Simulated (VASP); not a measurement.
Level of theory: PBE GGA, VASP's PBE PAW potentials (set 64) (plane waves; VASP).

The input files of a VASP run:

File KPOINTS:
```
Automatic mesh
0
Gamma
8 8 8
0 0 0
```

### POSCAR
```
EuO
1
    0.0000000000     2.5700000000     2.5700000000
    2.5700000000     0.0000000000     2.5700000000
    2.5700000000     2.5700000000     0.0000000000
Eu O
1 1
Direct
  0.0000000000   0.0000000000   0.0000000000
  0.5000000000   0.5000000000   0.5000000000
```

### INCAR
```
! general
SYSTEM =EuO
PREC   =Accurate
ENCUT  =400
LREAL  =.FALSE.
LASPH  =.TRUE.

! electronic loop
EDIFF  =1E-6
NELM   =100
ALGO   =Normal
LMAXMIX=6

! smearing
ISMEAR =-1
SIGMA  =0.02

! functional
GGA    =PE

! spin
ISPIN  =2
MAGMOM =7.0 0.0

! ions
ISIF   =2

! output
LWAVE  =.FALSE.
LCHARG =.FALSE.
LORBIT =11
```

POTCAR, in this order: Eu O (PBE.64 set). Program: vasp_std.

Output

### OUTCAR
```
 ion  position               nearest neighbor table
   1  0.000  0.000  0.000-   2 2.57   2 2.57   2 2.57   2 2.57   2 2.57   2 2.57
   2  0.500  0.500  0.500-   1 2.57   1 2.57   1 2.57   1 2.57   1 2.57   1 2.57
  LATTYP: Found a face centered cubic cell.
 ALAT       =     5.1400000000
 Subroutine PRICEL returns:
 Original cell was already a primitive cell.
 Subroutine GETGRP returns: Found 48 space group operations
The static configuration has the point symmetry O_h .
The dynamic configuration has the point symmetry O_h .
The overall configuration has the point symmetry O_h .
 Subroutine INISYM returns: Found 48 space group operations
 Subroutine IBZKPT returns following result:
 Found     29 irreducible k-points:

 Following reciprocal coordinates:
            Coordinates               Weight
  0.000000  0.000000  0.000000      1.000000
  0.125000  0.000000  0.000000      8.000000
  0.250000  0.000000  0.000000      8.000000
  0.375000  0.000000  0.000000      8.000000
  0.500000  0.000000  0.000000      4.000000
  0.125000  0.125000  0.000000      6.000000
  0.250000  0.125000  0.000000     24.000000
  0.375000  0.125000  0.000000     24.000000
  0.500000  0.125000  0.000000     24.000000
 -0.375000  0.125000  0.000000     24.000000
 -0.250000  0.125000  0.000000     24.000000
 -0.125000  0.125000  0.000000     12.000000
  0.250000  0.250000  0.000000      6.000000
  0.375000  0.250000  0.000000     24.000000
  0.500000  0.250000  0.000000     24.000000
 -0.375000  0.250000  0.000000     24.000000
 -0.250000  0.250000  0.000000     12.000000
  0.375000  0.375000  0.000000      6.000000
  0.500000  0.375000  0.000000     24.000000
 -0.375000  0.375000  0.000000     12.000000
  0.500000  0.500000  0.000000      3.000000
  0.375000  0.250000  0.125000     24.000000
  0.500000  0.250000  0.125000     48.000000
...
```

File OSZICAR:
```
       N       E                     dE             d eps       ncg     rms          rms(c)
DAV:   1     0.128219289231E+03    0.12822E+03   -0.81303E+03  2812   0.420E+03
DAV:   2    -0.306937185375E+01   -0.13129E+03   -0.11741E+03  2815   0.331E+02
DAV:   3    -0.190792088459E+02   -0.16010E+02   -0.15628E+02  3057   0.118E+02
DAV:   4    -0.208943234683E+02   -0.18151E+01   -0.17899E+01  4291   0.284E+01
DAV:   5    -0.209573754887E+02   -0.63052E-01   -0.62895E-01  3829   0.600E+00    0.292E+01
DAV:   6    -0.231056903341E+02   -0.21483E+01   -0.15066E+01  3267   0.610E+01    0.328E+01
DAV:   7    -0.219484713059E+02    0.11572E+01   -0.39120E+00  3500   0.496E+01    0.190E+01
DAV:   8    -0.220217810416E+02   -0.73310E-01   -0.48026E-01  3766   0.735E+00    0.991E+00
DAV:   9    -0.220146557263E+02    0.71253E-02   -0.13559E-01  3317   0.634E+00    0.641E+00
DAV:  10    -0.220154169895E+02   -0.76126E-03   -0.11750E-01  2849   0.596E+00    0.249E+00
DAV:  11    -0.220126286656E+02    0.27883E-02   -0.18438E-02  3684   0.241E+00    0.606E-01
DAV:  12    -0.220126688041E+02   -0.40139E-04   -0.17754E-03  3808   0.335E-01    0.469E-01
DAV:  13    -0.220127098807E+02   -0.41077E-04   -0.13729E-04  4034   0.963E-02    0.419E-01
DAV:  14    -0.220127109997E+02   -0.11189E-05   -0.21120E-05  3712   0.645E-02    0.350E-01
DAV:  15    -0.220127427837E+02   -0.31784E-04   -0.30357E-05  3031   0.816E-02    0.138E-01
DAV:  16    -0.220127412988E+02    0.14850E-05   -0.21729E-05  3655   0.727E-02    0.567E-02
DAV:  17    -0.220127411091E+02    0.18967E-06   -0.28948E-06  2847   0.118E-02
   1 F= -.22012741E+02 E0= -.22012047E+02  d E =-.138749E-02  mag=     6.9841
```

File OUTCAR:
```
------------------------ aborting loop because EDIFF is reached ----------------------------------------
  FORCE on cell =-STRESS in cart. coord.  units (eV):
  Direction    XX          YY          ZZ          XY          YZ          ZX
  --------------------------------------------------------------------------------------
  Total       -1.6385101     -1.6385101     -1.6385101     -0.0000000     -0.0000000      0.0000000
  in kB      -77.3268548    -77.3268548    -77.3268548     -0.0000000     -0.0000000      0.0000000
  external PRESSURE =     -77.3268548 kB  Pullay stress =       0.0000000 kB
  volume of cell :       33.95
      direct lattice vectors                 reciprocal lattice vectors
     0.000000000  2.570000000  2.570000000    -0.194552529  0.194552529  0.194552529
     2.570000000  0.000000000  2.570000000     0.194552529 -0.194552529  0.194552529
     2.570000000  2.570000000  0.000000000     0.194552529  0.194552529 -0.194552529
  FREE ENERGIE OF THE ION-ELECTRON SYSTEM (eV)
  ---------------------------------------------------
  free  energy   TOTEN  =       -22.0127411091 eV

  energy  without entropy=      -22.0113536183  energy(sigma->0) =      -22.01204736

 total charge

# of ion       s       p       d       f       tot
--------------------------------------------------
    1        2.031   5.756   0.393   6.623  14.802
    2        1.581   3.407   0.000   0.000   4.987
--------------------------------------------------
tot          3.611   9.162   0.393   6.623  19.790

 magnetization (x)

# of ion       s       p       d       f       tot
--------------------------------------------------
    1       -0.012  -0.106   0.146   6.572   6.601
    2       -0.004  -0.093   0.000   0.000  -0.098
--------------------------------------------------
tot         -0.016  -0.199   0.146   6.572   6.503
```
(Selected blocks of OUTCAR.)

At this cut-off the stress carries a Pulay error, which pulls relaxed volumes low. The moments were started parallel, and other spin orders were not tried in this run.

The structure is a typed EuO crystal (Fm-3m). The cell was not relaxed at this level.
